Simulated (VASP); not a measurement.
Consider the following.

```yaml
crystal:
  lattice:
    - [0.00000, 3.14254, 3.14254]
    - [3.14254, 0.00000, 3.14254]
    - [3.14254, 3.14254, 0.00000]
  atoms:
    - { symbol: Sn, position: [0.00000, 0.00000, 0.00000] }
    - { symbol: Te, position: [0.50000, 0.50000, 0.50000] }
```

Method: PBEsol GGA, VASP's PBE PAW potentials (set 64) (plane waves; VASP). Run with 480 eV cut-off, 8×8×8 Γ-centred mesh, Gaussian smearing of 0.050 eV, potentials Sn_d Te.

Unless said otherwise, spin-orbit coupling is left out, though it shifts the bands of the heavy elements here.

Each row applies one change to this cell, which was relaxed at other settings and keeps the small stress of the first row; at a fixed cut-off the stress holds a Pulay part, so it need not integrate to ΔE exactly. Stress is in GPa, positive when the cell is compressed; gaps are those on the k-mesh, and 0.00 means metallic.

| change | ΔE (meV/atom) | σxx | σyy | σzz | largest shear component, with its sign (GPa) | largest force (eV/Å) | gap (eV) |
|---|---|---|---|---|---|---|---|
| none | 0.0 | 0.10 | 0.10 | 0.10 | 0.00 | 0.000 | 0.17 |
| shear strain γ_xy = +0.5 % | 0.0 | 0.10 | 0.10 | 0.10 | -0.08 | 0.000 | 0.14 |
| shear strain γ_xy = -0.5 % | 0.0 | 0.10 | 0.10 | 0.10 | 0.08 | 0.000 | 0.14 |
| shear strain γ_xy = +1.0 % | 0.2 | 0.10 | 0.10 | 0.10 | -0.15 | 0.000 | 0.11 |
| shear strain γ_xy = -1.0 % | 0.2 | 0.10 | 0.10 | 0.10 | 0.15 | 0.000 | 0.11 |
| shear strain γ_xy = +1.5 % | 0.3 | 0.10 | 0.10 | 0.10 | -0.23 | 0.000 | 0.09 |
| shear strain γ_xy = -1.5 % | 0.3 | 0.10 | 0.10 | 0.10 | 0.23 | 0.000 | 0.09 |
| shear strain γ_xy = +2.0 % | 0.6 | 0.11 | 0.11 | 0.11 | -0.30 | 0.000 | 0.06 |
| shear strain γ_xy = -2.0 % | 0.6 | 0.11 | 0.11 | 0.11 | 0.30 | 0.000 | 0.06 |
| shear strain γ_xy = +2.5 % | 0.9 | 0.12 | 0.12 | 0.11 | -0.37 | 0.000 | 0.04 |
| shear strain γ_xy = -2.5 % | 0.9 | 0.12 | 0.12 | 0.11 | 0.37 | 0.000 | 0.04 |
| shear strain γ_xy = +3.0 % | 1.3 | 0.12 | 0.12 | 0.11 | -0.44 | 0.000 | 0.02 |
| shear strain γ_xy = -3.0 % | 1.3 | 0.12 | 0.12 | 0.11 | 0.44 | 0.000 | 0.02 |

Failed runs are left out, and for metals the shear rows, which the mesh's noise covers.

The compound is SnTe in the rock salt structure, which distorts at low temperature.
